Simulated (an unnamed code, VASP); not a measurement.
# Cross-check of Zr2CO2 (Zr2CO2 MXene, 4 layers) between VASP and the unnamed code, part 2 of 3

Wanted: the spread between two codes on one cell, functional and k mesh. The cell is taken from a series of runs on this material, whose earlier steps may have relaxed, scaled, displaced or heated it; both programs get it as it stands.

VASP 6.6.1 and the unnamed code.

So far: Set-up; the unnamed code: single point, PBE with D3(BJ), pair 1.

**3. VASP: single point, PBE with D3(BJ), pair 1**

Level of this step: PBE with D3(BJ); plane waves and PAW (C, Zr_sv, O) (VASP).

The same cell, functional, mesh and smearing now go to VASP, with its own data sets.

Lines of VASP's logs that name or quote its potential files are left out.

INCAR

```
SYSTEM = Zr2CO2
PREC = Accurate
ENCUT = 520
EDIFF = 1E-06
NELM = 120
ISMEAR = -1
SIGMA = 0.05
LREAL = .FALSE.
ALGO = Normal
GGA = PE
IVDW = 12
NBANDS = 100
LASPH = .TRUE.
LORBIT = 11
LWAVE = .FALSE.
LCHARG = .FALSE.
ISIF = 2
GGA_COMPAT = .FALSE.
EFERMI = MIDGAP
KPAR = 4
```

POSCAR

```
Zr2CO2
1.0
    6.7524000000      0.0000000000      0.0000000000
   -3.3762000000      5.8477500000      0.0000000000
    0.0000000000      0.0000000000     40.7800000000
C Zr O
4 8 8
Direct
    0.4587000000      0.9170300000      0.7205300000
    0.4586700000      0.4169500000      0.7205300000
    0.9586500000      0.9169700000      0.7205400000
    0.9586600000      0.4169700000      0.7205300000
    0.6252700000      0.2501800000      0.7543700000
    0.7919500000      0.0835100000      0.6866600000
    0.6253500000      0.7502300000      0.7544000000
    0.7919700000      0.5835600000      0.6866700000
    0.1253700000      0.2503500000      0.7543800000
    0.2920000000      0.0835400000      0.6866700000
    0.1252900000      0.7501100000      0.7543800000
    0.2919500000      0.5835200000      0.6866600000
    0.7920600000      0.0836500000      0.7760000000
    0.6252900000      0.2502000000      0.6664300000
    0.7920900000      0.5837000000      0.7760100000
    0.6254600000      0.7504200000      0.6664400000
    0.2919500000      0.0836000000      0.7759800000
    0.1252300000      0.2500800000      0.6664400000
    0.2919800000      0.5836500000      0.7760200000
    0.1253300000      0.7504300000      0.6664400000
```

KPOINTS

```
Automatic mesh
0
Gamma
3 3 1
0 0 0
```

PAW data sets: C, Zr_sv and O (PBE family, release 64).

Run with:

```bash
$ mpirun -np 8 vasp_std
```

Numbers of over 12 decimals in the logs are rounded to 6 here.

What it wrote:

```text
[banner, memory and clock lines left out]
running    8 mpi-ranks, on    1 nodes
 distrk:  each k-point on    2 cores,    4 groups
 distr:  one band on    1 cores,    2 groups

 POSCAR found type information on POSCAR C ZrO
 POSCAR found :  3 types and      20 ions
|                                                                             |
|           W    W    AA    RRRRR   N    N  II  N    N   GGGG   !!!           |
|           W    W   A  A   R    R  NN   N  II  NN   N  G    G  !!!           |
|           W    W  A    A  R    R  N N  N  II  N N  N  G       !!!           |
|           W WW W  AAAAAA  RRRRR   N  N N  II  N  N N  G  GGG   !            |
|           WW  WW  A    A  R   R   N   NN  II  N   NN  G    G                |
|           W    W  A    A  R    R  N    N  II  N    N   GGGG   !!!           |
|                                                                             |
|     For optimal performance we recommend to set                             |
|       NCORE = 2 up to number-of-cores-per-socket                            |
|     NCORE specifies how many cores store one orbital (NPAR=cpu/NCORE).      |
|     This setting can greatly improve the performance of VASP for DFT.       |
|     The default, NCORE=1 might be grossly inefficient on modern             |
|     multi-core architectures or massively parallel machines. Do your        |
|     Unfortunately you need to use the default for GW and RPA                |
|     calculations (for HF NCORE is supported but not extensively tested      |
|     yet).                                                                   |
|                                                                             |

|                                                                             |
|               ----> ADVICE to this user running VASP <----                  |
|                                                                             |
|     You have a (more or less) 'large supercell' and for larger cells it     |
|     might be more efficient to use real-space projection operators.         |
|     Therefore, try LREAL= Auto in the INCAR file.                           |
|     Mind: For very accurate calculation, you might also keep the            |
|     reciprocal projection scheme (i.e. LREAL=.FALSE.).                      |
|                                                                             |

 LDA part: xc-table for (Slater+PW92), standard interpolation
 POSCAR, INCAR and KPOINTS ok, starting setup
 FFT: planning ... GRIDC
 FFT: planning ... GRID_SOFT
 FFT: planning ... GRID
 WAVECAR not read
 entering main loop
       N       E                     dE             d eps       ncg     rms          rms(c)
DAV:   1     0.160572118426E+04    0.16057E+04   -0.72451E+04  1328   0.124E+03
DAV:   2     0.563950391225E+02   -0.15493E+04   -0.15060E+04  1368   0.332E+02
DAV:   3    -0.207753011696E+03   -0.26415E+03   -0.26092E+03  1244   0.123E+02
DAV:   4    -0.228821740940E+03   -0.21069E+02   -0.20992E+02  1680   0.368E+01
DAV:   5    -0.230986872892E+03   -0.21651E+01   -0.21643E+01  1520   0.747E+00    0.625E+01
DAV:   6    -0.189400896746E+03    0.41586E+02   -0.23469E+02  1144   0.450E+01    0.254E+01
DAV:   7    -0.189323714631E+03    0.77182E-01   -0.25986E+01  1368   0.153E+01    0.134E+01
DAV:   8    -0.189067166081E+03    0.25655E+00   -0.27194E+00  1400   0.520E+00    0.273E+00
DAV:   9    -0.189016501226E+03    0.50665E-01   -0.41167E-01  1336   0.218E+00    0.112E+00
DAV:  10    -0.188997120861E+03    0.19380E-01   -0.79090E-02  1376   0.904E-01    0.411E-01
DAV:  11    -0.188988612529E+03    0.85083E-02   -0.18257E-02  1528   0.320E-01    0.167E-01
DAV:  12    -0.188983457318E+03    0.51552E-02   -0.60322E-03  1296   0.182E-01    0.121E-01
DAV:  13    -0.188983289226E+03    0.16809E-03   -0.44698E-03  1304   0.143E-01    0.576E-02
DAV:  14    -0.188984941280E+03   -0.16521E-02   -0.79605E-04  1448   0.672E-02    0.418E-02
[...]
DAV:  21    -0.188990580317E+03   -0.12740E-03   -0.65218E-06   984   0.372E-03    0.192E-03
DAV:  22    -0.188990621681E+03   -0.41364E-04   -0.98728E-07   960   0.165E-03    0.142E-03
DAV:  23    -0.188990653594E+03   -0.31913E-04   -0.10068E-06   888   0.176E-03    0.470E-04
DAV:  24    -0.188990666595E+03   -0.13001E-04   -0.14570E-07   792   0.939E-04    0.422E-04
DAV:  25    -0.188990674371E+03   -0.77765E-05   -0.16190E-07   816   0.582E-04    0.285E-04
DAV:  26    -0.188990678790E+03   -0.44188E-05   -0.26142E-08   728   0.486E-04    0.143E-04
DAV:  27    -0.188990680452E+03   -0.16622E-05   -0.10009E-09   680   0.300E-04    0.102E-04
DAV:  28    -0.188990681019E+03   -0.56692E-06    0.96526E-09   680   0.182E-04
   1 F= -.19301573E+03 E0= -.19301573E+03  d E =-.673164E-05
```

Hardware: 8 MPI ranks of Intel Xeon 6975P-C (Granite Rapids), shared host.

Parts of OUTCAR (step 3):

```text
ion  position               nearest neighbor table
   1  0.459  0.917  0.721-   5 2.39  10 2.39   6 2.39  11 2.39   7 2.39  12 2.39
   2  0.459  0.417  0.721-   9 2.39   5 2.39   8 2.39   7 2.39  12 2.39  10 2.39
   3  0.959  0.917  0.721-   9 2.39   7 2.39   6 2.39  10 2.39  11 2.39   8 2.39
   4  0.959  0.417  0.721-  11 2.39   8 2.39   9 2.39   5 2.39  12 2.39   6 2.39
   5  0.625  0.250  0.754-  17 2.14  13 2.14  15 2.14   1 2.39   2 2.39   4 2.39  11 3.38   9 3.38
                             7 3.38   7 3.38   9 3.38  11 3.38  10 3.38   8 3.38   6 3.38
   6  0.792  0.084  0.687-  16 2.12  18 2.12  14 2.12   1 2.39   3 2.39   4 2.39   8 3.38  10 3.38
                            12 3.38  12 3.38  10 3.38   8 3.38   5 3.38   9 3.38   7 3.38
   7  0.625  0.750  0.754-  15 2.14  13 2.14  19 2.14   3 2.39   2 2.39   1 2.39   9 3.38   5 3.38
                            11 3.38  11 3.38   5 3.38   9 3.38   8 3.38   6 3.38  12 3.38
   8  0.792  0.584  0.687-  20 2.12  16 2.12  14 2.12   4 2.39   2 2.39   3 2.39   6 3.38  10 3.38
                            12 3.38  12 3.38  10 3.38   6 3.38   5 3.38  11 3.38   7 3.38
   9  0.125  0.250  0.754-  17 2.14  13 2.14  19 2.14   2 2.39   4 2.39   3 2.39  11 3.37   7 3.38
                             5 3.38   5 3.38   7 3.38  11 3.38  12 3.38  10 3.38   6 3.38
  10  0.292  0.084  0.687-  20 2.12  18 2.12  14 2.12   1 2.39   3 2.39   2 2.39   6 3.38   8 3.38
                            12 3.38   8 3.38  12 3.38   6 3.38   5 3.38  11 3.38   9 3.38
  11  0.125  0.750  0.754-  19 2.14  15 2.14  17 2.14   4 2.39   1 2.39   3 2.39   9 3.37   5 3.38
                             7 3.38   7 3.38   5 3.38   9 3.38   8 3.38  12 3.38  10 3.38
  12  0.292  0.584  0.687-  18 2.12  16 2.12  20 2.12   2 2.39   4 2.39   1 2.39   6 3.38  10 3.38
                             8 3.38   8 3.38   6 3.38  10 3.38   9 3.38  11 3.38   7 3.38
  13  0.792  0.084  0.776-   9 2.14   5 2.14   7 2.14
  14  0.625  0.250  0.666-  10 2.12   6 2.12   8 2.12
  15  0.792  0.584  0.776-  11 2.14   7 2.14   5 2.14
  16  0.625  0.750  0.666-   6 2.12   8 2.12  12 2.12
  17  0.292  0.084  0.776-   9 2.14   5 2.14  11 2.14
  18  0.125  0.250  0.666-   6 2.12  10 2.12  12 2.12
  19  0.292  0.584  0.776-  11 2.14   9 2.14   7 2.14
  20  0.125  0.750  0.666-  10 2.12   8 2.12  12 2.12

  LATTYP: Found a hexagonal cell.
 ALAT       =     6.7524000000
 C/A-ratio  =     6.0393341627

 Subroutine GETGRP returns: Found  1 space group operations
 (whereof  1 operations were pure point group operations)

The static configuration has the point symmetry C_1 .

 Found      5 irreducible k-points:

   k-points           NKPTS =      5   k-points in BZ     NKDIM =      5   number of bands    NBANDS=    100

   dimension x,y,z NGX =    50 NGY =   50 NGZ =  320
   dimension x,y,z NGXF=   100 NGYF=  100 NGZF=  640

   ENCUT  =  520.0 eV  38.22 Ry    6.18 a.u.  12.55 12.55 75.82*2*pi/ulx,y,z

   NELECT =     160.0000    total number of electrons

 k-points in reciprocal lattice and weights: Automatic mesh
   0.00000000  0.00000000  0.00000000       0.111
   0.33333333 -0.00000000  0.00000000       0.222
   0.00000000  0.33333333  0.00000000       0.222
  -0.33333333  0.33333333  0.00000000       0.222
   0.33333333  0.33333333  0.00000000       0.222

 average (electrostatic) potential at core
       1 -55.9612       2 -55.9623       3 -55.9593       4 -55.9622       5 -86.7346
       6 -86.7599       7 -86.7357       8 -86.7625       9 -86.7337      10 -86.7594
      11 -86.7330      12 -86.7664      13 -78.2556      14 -78.4795      15 -78.2555
      16 -78.4823      17 -78.2547      18 -78.4810      19 -78.2576      20 -78.4814

 E-fermi :  -2.3560

 k-point     1 :       0.0000    0.0000    0.0000
  band No.  band energies     occupation
    ...
     76      -4.0733      2.00000
     77      -4.0732      2.00000
     78      -3.9835      2.00000
     79      -2.9235      1.99998
     80      -2.9233      1.99998
     81      -1.7601      0.00001
     82      -1.7598      0.00001
     83      -1.7590      0.00001
     84      -1.2403      0.00000
     85      -1.2400      0.00000
    ...

 k-point     2 :       0.3333   -0.0000    0.0000
  band No.  band energies     occupation
    ...
     76      -4.3661      2.00000
     77      -4.1046      2.00000
     78      -4.0764      2.00000
     79      -3.6663      2.00000
     80      -3.6419      2.00000
     81      -1.6418      0.00000
     82      -1.4034      0.00000
     83      -1.2330      0.00000
     84      -1.2313      0.00000
     85      -0.3335      0.00000
    ...

 k-point     3 :       0.0000    0.3333    0.0000
  band No.  band energies     occupation
    ...
     76      -4.3655      2.00000
     77      -4.1047      2.00000
     78      -4.0762      2.00000
     79      -3.6663      2.00000
     80      -3.6420      2.00000
     81      -1.6417      0.00000
     82      -1.4033      0.00000
     83      -1.2336      0.00000
     84      -1.2307      0.00000
     85      -0.3334      0.00000
    ...

 Edisp (eV)   -4.02505

  Total     -16.79652   -16.79154     3.12967     0.00002    -0.00705    -0.00266
  in kB     -16.71228   -16.70732     3.11398     0.00002    -0.00702    -0.00265
  external pressure =      -10.10 kB  Pullay stress =        0.00 kB

  energy-cutoff  :      520.00
  volume of cell :     1610.25
      direct lattice vectors                 reciprocal lattice vectors
     6.752400000  0.000000000  0.000000000     0.148095492  0.085502971  0.000000000
    -3.376200000  5.847750000  0.000000000     0.000000000  0.171005942  0.000000000
     0.000000000  0.000000000 40.780000000     0.000000000  0.000000000  0.024521824

 POSITION                                       TOTAL-FORCE (eV/Angst)
 -----------------------------------------------------------------------------------
      0.00125      5.36256     29.38321         0.001798     -0.007858      0.075574
      1.68942      2.43822     29.38321        -0.002347      0.005883      0.073722
      3.37731      5.36221     29.38362        -0.001050     -0.004482      0.071880
      5.06548      2.43834     29.38321         0.003608      0.004260      0.071813
      3.37742      1.46299     30.76321        -0.000350     -0.000337      0.025700
      5.06562      0.48835     28.00199         0.001181      0.001523      0.593004
      1.68969      4.38716     30.76443         0.005429      0.008269      0.013144
      3.37748      3.41251     28.00240         0.000155      0.003465      0.588635
      0.00132      1.46398     30.76362         0.001620     -0.014660      0.020250
      1.68965      0.48852     28.00240        -0.003217     -0.000127      0.588632
     -1.68651      4.38646     30.76362        -0.008370      0.014302      0.019811
      0.00128      3.41228     28.00199         0.000337      0.003905      0.589896
      5.06589      0.48916     31.64528        -0.004166     -0.000804      0.029956
      3.37748      1.46311     27.17702         0.000407      0.006414     -0.709691
      3.37782      3.41333     31.64569        -0.003467     -0.008154      0.027460
      1.68979      4.38827     27.17742        -0.006620     -0.012992     -0.714342
      1.68911      0.48887     31.64446         0.003839      0.001865      0.034905
      0.00128      1.46241     27.17742         0.000374      0.014942     -0.713120
      0.00105      3.41304     31.64610         0.003516     -0.002525      0.025936
     -1.68732      4.38833     27.17742         0.007323     -0.012889     -0.713164
 -----------------------------------------------------------------------------------
    total drift:                                0.000333     -0.003869      0.001813

  FREE ENERGIE OF THE ION-ELECTRON SYSTEM (eV)
  ---------------------------------------------------
  free  energy   TOTEN  =      -193.0157345883 eV

  energy  without entropy=     -193.0157278566  energy(sigma->0) =     -193.01573122

 total charge
# of ion       s       p       d       tot
------------------------------------------
    1        0.866   1.502   0.000   2.368
    2        0.866   1.502   0.000   2.368
    3        0.866   1.501   0.000   2.368
    4        0.866   1.502   0.000   2.368
    5        2.172   6.043   1.452   9.667
    6        2.174   6.046   1.474   9.694
    7        2.172   6.043   1.452   9.667
    8        2.174   6.046   1.473   9.693
    9        2.172   6.043   1.452   9.667
   10        2.174   6.046   1.474   9.694
   11        2.172   6.043   1.452   9.667
   12        2.174   6.046   1.473   9.692
   13        1.568   3.460   0.000   5.028
   14        1.569   3.478   0.000   5.047
   15        1.568   3.459   0.000   5.028
   16        1.569   3.478   0.000   5.047
   17        1.568   3.460   0.000   5.028
   18        1.569   3.478   0.000   5.047
   19        1.568   3.460   0.000   5.028
   20        1.569   3.478   0.000   5.047
--------------------------------------------------
tot         33.400  82.113  11.702 127.214

[... 2 further parts left out ...]
```

**4. Differences**

Known differences besides the potentials themselves: the cutoff is 420 eV in the unnamed code and 520 eV in VASP. Total energies have different zeros and are not compared.

Both answers:

| quantity | unnamed code | VASP | difference |
| --- | --- | --- | --- |
| gap on the k mesh (eV) | 1.165 | 1.163 | +0.002 |

Forces on 7 of the 20 atoms, those with the largest forces and the largest differences (eV/Å; atoms numbered as in POSCAR):

| atom | unnamed code x, y, z | VASP x, y, z |
| --- | --- | --- |
| Zr6 | 0.001, 0.001, 0.591 | 0.001, 0.002, 0.593 |
| Zr8 | 0.000, 0.003, 0.586 | 0.000, 0.003, 0.589 |
| Zr12 | 0.000, 0.004, 0.588 | 0.000, 0.004, 0.590 |
| O14 | 0.000, 0.006, -0.688 | 0.000, 0.006, -0.710 |
| O16 | -0.007, -0.013, -0.693 | -0.007, -0.013, -0.714 |
| O18 | 0.000, 0.015, -0.692 | 0.000, 0.015, -0.713 |
| O20 | 0.007, -0.013, -0.692 | 0.007, -0.013, -0.713 |

The forces differ by 7.7 meV/Å r.m.s., which is 3.2 % of the r.m.s. force of 0.240 eV/Å (both taken over all components). A gap on the mesh is an upper bound, since the band edges may lie between its points. Where the cell holds vacuum, a pressure given here is an average over it and none of the material.

(Continued in part 3 of 3.)

[Lines on the potential files, build, host, timing and source positions are cut from VASP's logs without a mark.]

[Logs are printed without paths, hosts, clocks, repeated set-up lines and the standing remarks that a program may print on its own settings, such as how far it seeks lower states.]

[Hosts, paths, dates, database ids (printed as entryN), source tags and the programs' standing remarks are cut or masked in the printed files.]

[VASP runs that did not converge can be left out without a line of their own.]
